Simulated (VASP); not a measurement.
A VASP calculation is set up with these files.

**INCAR**
```
SYSTEM = CoSi2
PREC = Accurate
ENCUT = 400
EDIFF = 1E-6
NELM = 100
ALGO = Normal
LREAL = .FALSE.
LASPH = .TRUE.
ISMEAR = 1
SIGMA = 0.1
GGA = PE
LMAXMIX = 4
LWAVE = .FALSE.
LCHARG = .FALSE.
ISIF = 2
IBRION = 2
NSW = 2
EDIFFG = -0.01
```

File KPOINTS:
```
Automatic mesh
0
Gamma
8 8 8
0 0 0
```

POSCAR:
```
CoSi2
1
    0.0000000000     2.6800000000     2.6800000000
    2.6800000000     0.0000000000     2.6800000000
    2.6800000000     2.6800000000     0.0000000000
Co Si
1 2
Direct
 -0.0130597015   0.0130597015   0.0317164179
  0.2500000000   0.2500000000   0.2500000000
  0.7500000000   0.7500000000   0.7500000000
```

POTCAR, in this order: Co Si (PBE.64 set). Program: vasp_std.

Output of the run:

### standard output
```
 POSCAR found type information on POSCAR CoSi
 POSCAR found :  2 types and       3 ions
 Reading from existing POTCAR
 Reading from existing POTCAR
 LDA part: xc-table for (Slater+PW92), standard interpolation
 POSCAR, INCAR and KPOINTS ok, starting setup
 WAVECAR not read
 entering main loop
       N       E                     dE             d eps       ncg     rms          rms(c)
DAV:   1     0.606310213808E+02    0.60631E+02   -0.58888E+03  3600   0.110E+03
DAV:   2    -0.169394904980E+02   -0.77571E+02   -0.72435E+02  3640   0.235E+02
DAV:   3    -0.205158682080E+02   -0.35764E+01   -0.34485E+01  4616   0.575E+01
DAV:   4    -0.206011749414E+02   -0.85307E-01   -0.85089E-01  4256   0.870E+00
DAV:   5    -0.206038065237E+02   -0.26316E-02   -0.26312E-02  4804   0.155E+00    0.144E+01
DAV:   6    -0.242560927265E+02   -0.36523E+01   -0.39812E+01  4516   0.137E+02    0.178E+01
DAV:   7    -0.192029918048E+02    0.50531E+01   -0.16981E+01  4664   0.107E+02    0.349E+00
DAV:   8    -0.192340371972E+02   -0.31045E-01   -0.11423E+00  4460   0.929E+00    0.199E+00
DAV:   9    -0.191962537008E+02    0.37783E-01   -0.12291E-01  4524   0.743E+00    0.463E-01
DAV:  10    -0.191962771313E+02   -0.23431E-04   -0.60535E-03  4424   0.863E-01    0.583E-02
DAV:  11    -0.191962686129E+02    0.85185E-05   -0.32120E-04  5352   0.306E-01    0.366E-02
DAV:  12    -0.191962887990E+02   -0.20186E-04   -0.50484E-05  3868   0.805E-02    0.190E-02
DAV:  13    -0.191962893692E+02   -0.57026E-06   -0.22207E-06  3796   0.126E-02
   1 F= -.19196289E+02 E0= -.19196332E+02  d E =-.191963E+02
 curvature:   0.00 expect dE= 0.000E+00 dE for cont linesearch  0.000E+00
 trial: gam= 0.00000 g(F)=  0.167E+00 g(S)=  0.000E+00 ort = 0.000E+00 (trialstep = 0.100E+01)
 search vector abs. value=  0.167E+00
 bond charge predicted
       N       E                     dE             d eps       ncg     rms          rms(c)
DAV:   1    -0.192737100665E+02   -0.77421E-01   -0.22799E+01  3600   0.386E+01    0.807E-01
DAV:   2    -0.193085045889E+02   -0.34795E-01   -0.45017E-01  5696   0.978E+00    0.107E+00
DAV:   3    -0.192954491521E+02    0.13055E-01   -0.51309E-02  5056   0.493E+00    0.443E-01
DAV:   4    -0.192916874522E+02    0.37617E-02   -0.43535E-03  4424   0.582E-01    0.180E-01
DAV:   5    -0.192911039317E+02    0.58352E-03   -0.14573E-03  5796   0.588E-01    0.348E-02
DAV:   6    -0.192911013582E+02    0.25735E-05   -0.10642E-04  5528   0.168E-01    0.152E-02
DAV:   7    -0.192911004501E+02    0.90809E-06   -0.54228E-06  4572   0.436E-02
   2 F= -.19291100E+02 E0= -.19291086E+02  d E =-.948111E-01
 trial-energy change:   -0.094811  1 .order   -0.095779   -0.166630   -0.024929
 step:   1.1849(harm=  1.1759)  dis= 0.03963  next Energy=   -19.293399 (dE=-0.971E-01)
```

OUTCAR:
```
------------------------ aborting loop because EDIFF is reached ----------------------------------------
  FORCE on cell =-STRESS in cart. coord.  units (eV):
  Direction    XX          YY          ZZ          XY          YZ          ZX
  --------------------------------------------------------------------------------------
  Total       -0.0791840     -0.0753553     -0.0768858     -0.1042801      0.0000000      0.0000000
  in kB       -3.2954432     -3.1360999     -3.1997953     -4.3398813      0.0000000      0.0000000
  external PRESSURE =      -3.2104461 kB  Pullay stress =       0.0000000 kB
  volume of cell :       38.50
      direct lattice vectors                 reciprocal lattice vectors
     0.000000000  2.680000000  2.680000000    -0.186567164  0.186567164  0.186567164
     2.680000000  0.000000000  2.680000000     0.186567164 -0.186567164  0.186567164
     2.680000000  2.680000000  0.000000000     0.186567164  0.186567164 -0.186567164
 POSITION                                       TOTAL-FORCE (eV/Angst)
 -----------------------------------------------------------------------------------
      0.05312      2.70112      2.68000        -0.224560     -0.071839      0.000000
      1.37344      1.35444      1.34622         0.112280      0.035919     -0.057266
      4.05344      4.03444      4.01378         0.112280      0.035919      0.057266
 -----------------------------------------------------------------------------------
    total drift:                                0.000029     -0.000157     -0.000002
  FREE ENERGIE OF THE ION-ELECTRON SYSTEM (eV)
  ---------------------------------------------------
  free  energy   TOTEN  =       -19.2911004501 eV

  energy  without entropy=      -19.2910572909  energy(sigma->0) =      -19.29108606
```
(Selected blocks of OUTCAR.)

Problem. Read input and log: which fault does this run have?
(A) fractional coordinates stand under the word Cartesian
(B) NSW is too small for the relaxation to finish
(C) NBANDS is too small to hold all electrons
(D) simple mixing (IMIX = 1) with AMIX above 1 overshoots

Solution. B, NSW is too small for the relaxation to finish. The run did not converge; its last values are not results. Against the sound run, the energy per atom (σ→0) rises by 0.001 eV/atom; the pressure rises by 0.23 GPa; the largest force goes up by 0.235 eV/Å.

To mend it, set NSW = 40.

The mended run (PBE GGA, plane waves, VASP's PBE PAW potentials (set 64)) converges, and its OSZICAR ends with
```
   7 F= -.19293921E+02 E0= -.19293879E+02  d E =-.173730E-04
```

The compound is CoSi2 in the fluorite structure. In the starting cell atoms are displaced from their ideal sites. The run is not spin-polarised, so no magnetic state was tried. The electron count is odd and the run is not spin-polarised, which forces a metal.
